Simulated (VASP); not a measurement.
Level of theory: PBEsol GGA, VASP's PBE PAW potentials (set 64) (plane waves; VASP).

A VASP calculation is set up with these files.

File KPOINTS:
```
Automatic
0
gamma
 4 6 6
```

INCAR:
```
SYSTEM = ZnS
PREC = Accurate
ENCUT = 500
EDIFF = 1E-6
NELM = 100
ALGO = Normal
LREAL = .FALSE.
LASPH = .TRUE.
ISMEAR = 0
SIGMA = 0.05
GGA = PS
LMAXMIX = 4
LWAVE = .FALSE.
LCHARG = .FALSE.
IBRION = 2
ISIF = 3
NSW = 30
EDIFFG = -0.01
LATTICE_CONSTRAINTS = .FALSE. .FALSE. .TRUE.
```

**POSCAR**
```
ZnS
1
    5.2962185275     0.0000000000     0.0000000000
    0.0000000000     3.7886143838     0.0000000000
    0.0000000000     0.0000000000     3.8037688413
Zn S
2 2
Direct
  0.0000000000   0.0000000000   0.0000000000
  0.5000000000   0.5000000000   0.5000000000
  0.2500000000   0.0000000000   0.5000000000
  0.7500000000   0.5000000000   0.0000000000
```

POTCAR, in this order: Zn S (PBE.64 set). Program: vasp_std.

The run wrote:

**OSZICAR**
```
       N       E                     dE             d eps       ncg     rms          rms(c)
DAV:   1     0.231980019198E+03    0.23198E+03   -0.17316E+04  2112   0.194E+03
DAV:   2     0.620754491174E+01   -0.22577E+03   -0.21991E+03  2202   0.373E+02
DAV:   3    -0.154894911002E+02   -0.21697E+02   -0.21610E+02  2520   0.117E+02
DAV:   4    -0.159824405674E+02   -0.49295E+00   -0.49248E+00  2442   0.184E+01
DAV:   5    -0.159913318955E+02   -0.88913E-02   -0.88906E-02  2564   0.245E+00    0.104E+01
DAV:   6    -0.151621855647E+02    0.82915E+00   -0.22299E+00  2954   0.476E+01    0.791E+00
DAV:   7    -0.151909588120E+02   -0.28773E-01   -0.18591E+00  2190   0.827E+00    0.345E+00
DAV:   8    -0.151724247829E+02    0.18534E-01   -0.78469E-02  2890   0.384E+00    0.116E+00
DAV:   9    -0.151717539614E+02    0.67082E-03   -0.20463E-02  2836   0.230E+00    0.255E-01
DAV:  10    -0.151718627865E+02   -0.10883E-03   -0.99878E-04  2494   0.372E-01    0.170E-01
DAV:  11    -0.151719708758E+02   -0.10809E-03   -0.19195E-04  2364   0.169E-01    0.837E-02
DAV:  12    -0.151719676950E+02    0.31808E-05   -0.38398E-05  2568   0.114E-01    0.121E-02
DAV:  13    -0.151719689492E+02   -0.12542E-05   -0.26840E-06  1968   0.208E-02    0.363E-03
DAV:  14    -0.151719690034E+02   -0.54214E-07   -0.56979E-07  1416   0.144E-02
   1 F= -.15171969E+02 E0= -.15171969E+02  d E =-.151720E+02
       N       E                     dE             d eps       ncg     rms          rms(c)
DAV:   1    -0.151733215966E+02   -0.13526E-02   -0.37388E-02  2436   0.248E+00    0.262E-01
DAV:   2    -0.151724220398E+02    0.89956E-03   -0.56077E-03  2484   0.154E+00    0.113E-01
DAV:   3    -0.151722554473E+02    0.16659E-03   -0.34738E-04  2386   0.169E-01    0.556E-02
DAV:   4    -0.151722032960E+02    0.52151E-04   -0.57057E-05  2394   0.772E-02    0.196E-02
DAV:   5    -0.151722004373E+02    0.28588E-05   -0.13635E-05  2546   0.559E-02    0.612E-03
DAV:   6    -0.151722006951E+02   -0.25780E-06   -0.49957E-06  1874   0.243E-02
   2 F= -.15172201E+02 E0= -.15172201E+02  d E =-.231692E-03
       N       E                     dE             d eps       ncg     rms          rms(c)
DAV:   1    -0.151739566011E+02   -0.17562E-02   -0.56727E-02  2430   0.305E+00    0.322E-01
DAV:   2    -0.151725965722E+02    0.13600E-02   -0.84609E-03  2480   0.188E+00    0.138E-01
DAV:   3    -0.151723440289E+02    0.25254E-03   -0.52413E-04  2392   0.207E-01    0.684E-02
DAV:   4    -0.151722655799E+02    0.78449E-04   -0.86065E-05  2364   0.950E-02    0.241E-02
DAV:   5    -0.151722614914E+02    0.40885E-05   -0.20789E-05  2562   0.681E-02    0.745E-03
DAV:   6    -0.151722619157E+02   -0.42426E-06   -0.74662E-06  2014   0.296E-02
   3 F= -.15172262E+02 E0= -.15172262E+02  d E =-.292912E-03
       N       E                     dE             d eps       ncg     rms          rms(c)
DAV:   1    -0.151722881987E+02   -0.26707E-04   -0.70101E-04  2430   0.347E-01    0.365E-02
DAV:   2    -0.151722708537E+02    0.17345E-04   -0.10963E-04  2472   0.217E-01    0.155E-02
DAV:   3    -0.151722680746E+02    0.27791E-05   -0.66496E-06  2292   0.235E-02    0.751E-03
DAV:   4    -0.151722673548E+02    0.71982E-06   -0.94421E-07  1146   0.103E-02
   4 F= -.15172267E+02 E0= -.15172267E+02  d E =-.298351E-03
       N       E                     dE             d eps       ncg     rms          rms(c)
DAV:   1    -0.151725932705E+02   -0.32520E-03   -0.11200E-02  2424   0.135E+00    0.144E-01
DAV:   2    -0.151723216511E+02    0.27162E-03   -0.16728E-03  2466   0.849E-01    0.616E-02
DAV:   3    -0.151722731549E+02    0.48496E-04   -0.10498E-04  2366   0.941E-02    0.304E-02
DAV:   4    -0.151722590003E+02    0.14155E-04   -0.17386E-05  2346   0.424E-02    0.109E-02
DAV:   5    -0.151722585951E+02    0.40527E-06   -0.39326E-06  2048   0.317E-02
   5 F= -.15172259E+02 E0= -.15172259E+02  d E =-.289592E-03
       N       E                     dE             d eps       ncg     rms          rms(c)
DAV:   1    -0.151724428267E+02   -0.18383E-03   -0.57816E-03  2424   0.969E-01    0.103E-01
DAV:   2    -0.151723052875E+02    0.13754E-03   -0.87581E-04  2478   0.608E-01    0.446E-02
DAV:   3    -0.151722790197E+02    0.26268E-04   -0.53216E-05  2354   0.670E-02    0.219E-02
DAV:   4    -0.151722704242E+02    0.85955E-05   -0.88992E-06  2310   0.304E-02    0.761E-03
DAV:   5    -0.151722698209E+02    0.60333E-06   -0.18289E-06  1336   0.225E-02
   6 F= -.15172270E+02 E0= -.15172270E+02  d E =-.300817E-03
       N       E                     dE             d eps       ncg     rms          rms(c)
DAV:   1    -0.151723092859E+02   -0.38862E-04   -0.14334E-03  2424   0.480E-01    0.513E-02
DAV:   2    -0.151722750987E+02    0.34187E-04   -0.21838E-04  2472   0.305E-01    0.223E-02
DAV:   3    -0.151722690975E+02    0.60012E-05   -0.13106E-05  2348   0.336E-02    0.110E-02
DAV:   4    -0.151722674228E+02    0.16747E-05   -0.19547E-06  1274   0.153E-02    0.343E-03
DAV:   5    -0.151722674663E+02   -0.43501E-07   -0.70046E-07  1062   0.134E-02
   7 F= -.15172267E+02 E0= -.15172267E+02  d E =-.298463E-03
       N       E                     dE             d eps       ncg     rms          rms(c)
DAV:   1    -0.151722867304E+02   -0.19308E-04   -0.55902E-04  2424   0.298E-01    0.320E-02
DAV:   2    -0.151722735441E+02    0.13186E-04   -0.84024E-05  2460   0.189E-01    0.139E-02
DAV:   3    -0.151722708249E+02    0.27192E-05   -0.51216E-06  2196   0.209E-02    0.684E-03
DAV:   4    -0.151722698345E+02    0.99044E-06   -0.75647E-07  1056   0.950E-03
   8 F= -.15172270E+02 E0= -.15172270E+02  d E =-.300831E-03
       N       E                     dE             d eps       ncg     rms          rms(c)
DAV:   1    -0.151723107001E+02   -0.39875E-04   -0.12481E-02  2244   0.883E-01    0.677E-02
DAV:   2    -0.151723107152E+02   -0.15104E-07   -0.48933E-04  2844   0.303E-01    0.248E-02
DAV:   3    -0.151723051911E+02    0.55241E-05   -0.21988E-05  2358   0.432E-02    0.154E-02
DAV:   4    -0.151723025308E+02    0.26603E-05   -0.71198E-06  2244   0.238E-02    0.385E-03
DAV:   5    -0.151723026436E+02   -0.11281E-06   -0.18570E-06  1176   0.132E-02
   9 F= -.15172303E+02 E0= -.15172303E+02  d E =-.328091E-04
```

**OUTCAR**
```
------------------------ aborting loop because EDIFF is reached ----------------------------------------
  FORCE on cell =-STRESS in cart. coord.  units (eV):
  Direction    XX          YY          ZZ          XY          YZ          ZX
  --------------------------------------------------------------------------------------
  Total        0.4404335      0.3156512      0.0107896      0.0000000      0.0000000      0.0000000
  in kB        9.2218236      6.6091233      0.2259124      0.0000000      0.0000000      0.0000000
  external PRESSURE =       5.3522865 kB  Pullay stress =       0.0000000 kB
  volume of cell :       76.52
      direct lattice vectors                 reciprocal lattice vectors
     5.296218527  0.000000000  0.000000000     0.188813961  0.000000000  0.000000000
     0.000000000  3.788614384  0.000000000     0.000000000  0.263948742  0.000000000
     0.000000000  0.000000000  3.813535914     0.000000000  0.000000000  0.262223832
  FREE ENERGIE OF THE ION-ELECTRON SYSTEM (eV)
  ---------------------------------------------------
  free  energy   TOTEN  =       -15.1723026436 eV

  energy  without entropy=      -15.1723026436  energy(sigma->0) =      -15.17230264

 reached required accuracy - stopping structural energy minimisation
```
(Selected blocks of OUTCAR.)

CONTCAR:
```
ZnS
   1.00000000000000
     5.2962185274999998    0.0000000000000000    0.0000000000000000
     0.0000000000000000    3.7886143838000002    0.0000000000000000
     0.0000000000000000    0.0000000000000000    3.8135359137993357
  Zn              S
     2     2
Direct
     0.0006121253322507    0.0000000000000000    0.0000000000000000
     0.5006121253322509    0.5000000000000000    0.5000000000000000
     0.2493878746677493    0.0000000000000000    0.5000000000000000
     0.7493878746677491    0.5000000000000000    1.0000000000000000
```

The compound is ZnS in the zinc blende structure. This cell is bulk without vacuum or surfaces, strained as in a (110) film: -1 % along the first axis and 0 % along the second are held, and the third axis relaxes. Symmetry was kept, so distortions that lower it aren't found.
